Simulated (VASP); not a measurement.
Level of theory: PBE GGA, VASP's PBE PAW potentials (set 64) (plane waves; VASP).

VASP input:

File POSCAR:
```
Te
1
    2.2300000000    -3.8624730000     0.0000000000
    2.2300000000     3.8624730000     0.0000000000
    0.0000000000     0.0000000000     5.9300000000
Te
3
Direct
  0.0000000000   0.2630000000   0.6666670000
  0.7370000000   0.7370000000   0.0000000000
  0.2630000000   0.0000000000   0.3333330000
```

File KPOINTS:
```
Automatic mesh
0
Gamma
5 5 4
0 0 0
```

**INCAR**
```
LASPH  =  .True.
SYSTEM  =  Te
GGA  =  PE   # PBE
EDIFF  =  1E-6   # SCF stop (eV)
ISIF  =  2   # forces and stress, cell fixed
LWAVE  =  .False.
ISMEAR  =  0   # Gaussian
MAGMOM  =  3*1.0
SIGMA  =  0.05   # width (eV)
LCHARG  =  .False.
ISPIN  =  2
PREC  =  Accurate
LMAXMIX  =  4
ENCUT  =  400
NELM  =  100   # most electronic steps
LREAL  =  .False.   # projection in real space or not
ALGO  =  Normal
```

POTCAR, in this order: Te (PBE.64 set). Program: vasp_std.

The resulting files:

File OSZICAR:
```
       N       E                     dE             d eps       ncg     rms          rms(c)
DAV:   1     0.662858903376E+02    0.66286E+02   -0.55006E+03  1020   0.753E+02
DAV:   2    -0.471618871113E+01   -0.71002E+02   -0.67178E+02  1378   0.129E+02
DAV:   3    -0.885001301996E+01   -0.41338E+01   -0.41115E+01  1153   0.360E+01
DAV:   4    -0.892729124668E+01   -0.77278E-01   -0.77270E-01  1542   0.584E+00
DAV:   5    -0.892810680001E+01   -0.81555E-03   -0.81555E-03  1329   0.495E-01    0.132E+01
DAV:   6    -0.934009559648E+01   -0.41199E+00   -0.22114E-01  1160   0.256E+00    0.810E+00
DAV:   7    -0.939388524531E+01   -0.53790E-01   -0.18623E-01  1048   0.230E+00    0.558E+00
DAV:   8    -0.937974411467E+01    0.14141E-01   -0.16325E-02  1174   0.782E-01    0.910E-01
DAV:   9    -0.939683808038E+01   -0.17094E-01   -0.20754E-02  1055   0.772E-01    0.272E-01
DAV:  10    -0.939796583813E+01   -0.11278E-02   -0.22924E-03  1146   0.296E-01    0.112E-01
DAV:  11    -0.939798157564E+01   -0.15738E-04   -0.11245E-04  1441   0.614E-02    0.402E-02
DAV:  12    -0.939799089593E+01   -0.93203E-05   -0.14142E-05  1153   0.243E-02    0.209E-02
DAV:  13    -0.939799381925E+01   -0.29233E-05   -0.38007E-06  1356   0.114E-02    0.414E-03
DAV:  14    -0.939799401419E+01   -0.19495E-06   -0.76861E-07   860   0.589E-03
   1 F= -.93979940E+01 E0= -.93979940E+01  d E =-.270695E-14  mag=     0.0000
```

File OUTCAR:
```
------------------------ aborting loop because EDIFF is reached ----------------------------------------
  FORCE on cell =-STRESS in cart. coord.  units (eV):
  Direction    XX          YY          ZZ          XY          YZ          ZX
  --------------------------------------------------------------------------------------
  Total        1.1426036      1.1426034      1.5343299      0.0000000      0.0000000     -0.0000000
  in kB       17.9205429     17.9205401     24.0643610      0.0000000      0.0000000     -0.0000000
  external PRESSURE =      19.9684813 kB  Pullay stress =       0.0000000 kB
  volume of cell :      102.15
      direct lattice vectors                 reciprocal lattice vectors
     2.230000000 -3.862473000  0.000000000     0.224215247 -0.129450743  0.000000000
     2.230000000  3.862473000  0.000000000     0.224215247  0.129450743  0.000000000
     0.000000000  0.000000000  5.930000000     0.000000000  0.000000000  0.168634064
 POSITION                                       TOTAL-FORCE (eV/Angst)
 -----------------------------------------------------------------------------------
      0.58649      1.01583      3.95334         0.154754      0.268042     -0.000000
      3.28702      0.00000      0.00000        -0.309508      0.000000      0.000000
      0.58649     -1.01583      1.97666         0.154754     -0.268042      0.000000
 -----------------------------------------------------------------------------------
    total drift:                               -0.000180     -0.000394      0.000014
  FREE ENERGIE OF THE ION-ELECTRON SYSTEM (eV)
  ---------------------------------------------------
  free  energy   TOTEN  =        -9.3979940142 eV

  energy  without entropy=       -9.3979940142  energy(sigma->0) =       -9.39799401
```
(Selected blocks of OUTCAR.)

File OUTCAR:
```
 val. band max:        5.8270447934   @ k =   0.4000   0.2000   0.5000

 cond. band min:       6.4457490383   @ k =   0.0000   0.0000   0.5000


 Fermi energy:         6.0876248573

 spin component 1

 k-point     1 :       0.0000    0.0000    0.0000
  band No.  band energies     occupation
      1      -7.7482      1.00000
      2      -4.4178      1.00000
      3      -4.4178      1.00000
      4       2.8169      1.00000
      5       3.1043      1.00000
      6       3.1043      1.00000
      7       4.2468      1.00000
      8       4.2468      1.00000
      9       5.1587      1.00000
     10       6.9322      0.00000
     11       6.9322      0.00000
     12       7.5675      0.00000
     13      10.8394      0.00000
     14      10.8394      0.00000
     15      11.8066      0.00000

 k-point     2 :       0.2000   -0.0000    0.0000
  band No.  band energies     occupation
      1      -7.4939      1.00000
      2      -4.5190      1.00000
      3      -4.3440      1.00000
      4       1.5627      1.00000
      5       2.2499      1.00000
      6       2.6951      1.00000
      7       4.6399      1.00000
      8       4.9211      1.00000
      9       5.0591      1.00000
     10       6.8198      0.00000
     11       6.9544      0.00000
     12       7.5481      0.00000
     13      10.0908      0.00000
     14      10.9552      0.00000
     15      12.1222      0.00000

 k-point     3 :       0.4000   -0.0000    0.0000
  band No.  band energies     occupation
      1      -6.9104      1.00000
      2      -4.9599      1.00000
      3      -4.2071      1.00000
      4       1.0023      1.00000
      5       1.5461      1.00000
      6       2.2642      1.00000
      7       2.9782      1.00000
      8       4.8149      1.00000
      9       5.0582      1.00000
     10       6.8389      0.00000
     11       6.9694      0.00000
     12       9.0789      0.00000
     13       9.2884      0.00000
...
```

Unless said otherwise, spin-orbit coupling is left out, though it shifts the bands of the heavy elements here.

The compound is Te in the trig structure. The cell was not relaxed at this level. The band edges printed are only those on the 5×5×4 mesh, which misses the point H (1/3, 1/3, 1/2), near which tellurium's band edges lie, so their places and the gap between them are not those of the full bands.
